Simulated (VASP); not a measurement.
# GeSe in VASP 6.6.1, single-point calculation

INCAR

```
ISMEAR = -1
EDIFF = 1E-7
ISIF = 2
GGA = PE
LWAVE = .FALSE.
LASPH = .TRUE.
NSW = 0
PREC = Medium
NELM = 120
ENCUT = 520
LREAL = .FALSE.
LCHARG = .FALSE.
NBANDS = 17
IBRION = -1
SIGMA = 0.02
NELMIN = 4
```

KPOINTS

```
KPOINTS created by Atomic Simulation Environment
0
Gamma
8 8 8
0 0 0
```

POSCAR

```
Ge Se
 1.0000000000000000
    -0.1007992281000000    2.7944180542999999    2.7944180542999999
     2.7944180542999999   -0.1007992281000000    2.7944180542999999
     2.7944180542999999    2.7944180542999999   -0.1007992281000000
 Ge  Se
   1   1
Cartesian
  0.0000000000000000  0.0000000000000000  0.0000000000000000
  2.7440184402499992  2.7440184402499992  2.7440184402499996
```

The recommended PBE PAW datasets give the neutral cell 20 valence electrons.

Command

```
mpirun -np 1 vasp_std
```

OSZICAR

```
N       E                     dE             d eps       ncg     rms          rms(c)
DAV:   1     0.116971981955E+03    0.11697E+03   -0.99105E+03  2393   0.240E+03
DAV:   2     0.596385022970E+01   -0.11101E+03   -0.10682E+03  2394   0.450E+02
DAV:   3    -0.816363611802E+01   -0.14127E+02   -0.14004E+02  2641   0.101E+02
DAV:   4    -0.853658474634E+01   -0.37295E+00   -0.37263E+00  2726   0.164E+01
DAV:   5    -0.854137913339E+01   -0.47944E-02   -0.47940E-02  2735   0.223E+00    0.291E+00
DAV:   6    -0.842948045329E+01    0.11190E+00   -0.30643E-01  3269   0.344E+00    0.175E+00
DAV:   7    -0.843111004992E+01   -0.16296E-02   -0.48489E-02  2525   0.107E+00    0.875E-01
DAV:   8    -0.843320274511E+01   -0.20927E-02   -0.63546E-03  2894   0.912E-01    0.114E-01
DAV:   9    -0.843305939845E+01    0.14335E-03   -0.95807E-04  3117   0.364E-01    0.399E-02
DAV:  10    -0.843310456286E+01   -0.45164E-04   -0.10980E-04  2646   0.769E-02    0.134E-02
DAV:  11    -0.843310652389E+01   -0.19610E-05   -0.20033E-05  3116   0.625E-02    0.253E-03
DAV:  12    -0.843310667881E+01   -0.15492E-06   -0.15684E-06  2961   0.144E-02    0.146E-03
DAV:  13    -0.843310649443E+01    0.18439E-06   -0.10920E-07  2232   0.493E-03    0.479E-04
DAV:  14    -0.843310643754E+01    0.56887E-07   -0.27614E-08  1431   0.112E-03
   1 F= -.84331064E+01 E0= -.84330188E+01  d E =-.175337E-03
```

From OUTCAR

```
k-points           NKPTS =     65   k-points in BZ     NKDIM =     65   number of bands    NBANDS=     17

   NELECT =      20.0000    total number of electrons

   dimension x,y,z NGX =    24 NGY =   24 NGZ =   24
   dimension x,y,z NGXF=    30 NGYF=   30 NGZF=   30

  energy-cutoff  :      520.00
  volume of cell :       46.00
      direct lattice vectors                 reciprocal lattice vectors
    -0.100799228  2.794418054  2.794418054    -0.169526640  0.175870580  0.175870580
     2.794418054 -0.100799228  2.794418054     0.175870580 -0.169526640  0.175870580
     2.794418054  2.794418054 -0.100799228     0.175870580  0.175870580 -0.169526640

 k-points in reciprocal lattice and weights: KPOINTS created by Atomic Simulation Env
   0.00000000  0.00000000  0.00000000       0.002
   0.12500000  0.00000000 -0.00000000       0.012
   0.25000000  0.00000000 -0.00000000       0.012
   0.37500000  0.00000000  0.00000000       0.012
   0.50000000  0.00000000 -0.00000000       0.006
   0.12500000  0.12500000  0.00000000       0.012
   0.25000000  0.12500000  0.00000000       0.023
   0.37500000  0.12500000  0.00000000       0.023
   ...

 E-fermi :   4.9254

 k-point     1 :       0.0000    0.0000    0.0000
  band No.  band energies     occupation
      1     -20.3263      2.00000
      2     -20.3263      2.00000
      3     -20.3241      2.00000
      4     -20.3232      2.00000
      5     -20.3232      2.00000
      6      -9.7708      2.00000
      7      -0.8379      2.00000
      8       2.4590      2.00000
      9       2.4590      2.00000
     10       2.9754      2.00000
     11       8.6733      0.00000
     12       8.8780      0.00000
     13       8.8780      0.00000
     14      10.6503      0.00000
     15      10.6503      0.00000
     16      11.4979      0.00000
     17      13.2274      0.00000

 k-point     2 :       0.1250    0.0000   -0.0000
  band No.  band energies     occupation
      1     -20.3267      2.00000
      2     -20.3262      2.00000
      3     -20.3237      2.00000
      4     -20.3232      2.00000
      5     -20.3227      2.00000
      6      -9.6285      2.00000
      7      -1.5079      2.00000
      8       2.4884      2.00000
      9       2.8482      2.00000
     10       3.0279      2.00000
     11       7.9618      0.00000
     12       8.1175      0.00000
     13       8.2079      0.00000
     14      10.8380      0.00000
     15      11.0235      0.00000
     16      11.8045      0.00000
     17      14.2579      0.00000

 k-point     3 :       0.2500    0.0000   -0.0000
  band No.  band energies     occupation
      1     -20.3277      2.00000
      2     -20.3265      2.00000
      3     -20.3231      2.00000
      4     -20.3222      2.00000
      5     -20.3215      2.00000
      6      -9.2322      2.00000
      7      -2.8082      2.00000
      8       2.5888      2.00000
      9       2.9365      2.00000
     10       3.6824      2.00000
     11       6.7567      0.00000
     12       6.8676      0.00000
     13       7.0830      0.00000
     14      11.3828      0.00000
     15      12.0684      0.00000
     16      12.9306      0.00000
     17      16.4685      0.00000

 ...

  Total       -0.2167045     -0.2167045     -0.2167045      0.2743683      0.2743683      0.2743683
  in kB       -7.5474322     -7.5474322     -7.5474322      9.5557601      9.5557601      9.5557601
  external PRESSURE =      -7.5474322 kB  Pullay stress =       0.0000000 kB

 POSITION                                       TOTAL-FORCE (eV/Angst)
 -----------------------------------------------------------------------------------
      0.00000      0.00000      0.00000        -0.000000     -0.000000      0.000000
      2.74402      2.74402      2.74402         0.000000      0.000000     -0.000000
 -----------------------------------------------------------------------------------
    total drift:                               -0.000000      0.000000      0.000000

  FREE ENERGIE OF THE ION-ELECTRON SYSTEM (eV)
  ---------------------------------------------------
  free  energy   TOTEN  =        -8.4331064375 eV

  energy  without entropy=       -8.4329311003  energy(sigma->0) =       -8.43301877
```

It converged. Results: gap between bands v and c on the k mesh -0.33 eV (bands overlap: a metal); least direct gap on the k mesh 0.01 eV; pressure -0.8 GPa. Band v is the last that the valence electrons fill when counted band by band, and c is the next.

On sound settings PBE gives a gap of -0.33 eV on its mesh and a pressure of -0.8 GPa for the intended cell.

The run took about 17 s on one core of a shared host (Intel Xeon Platinum 8488C) and held 0.16 GiB at most.
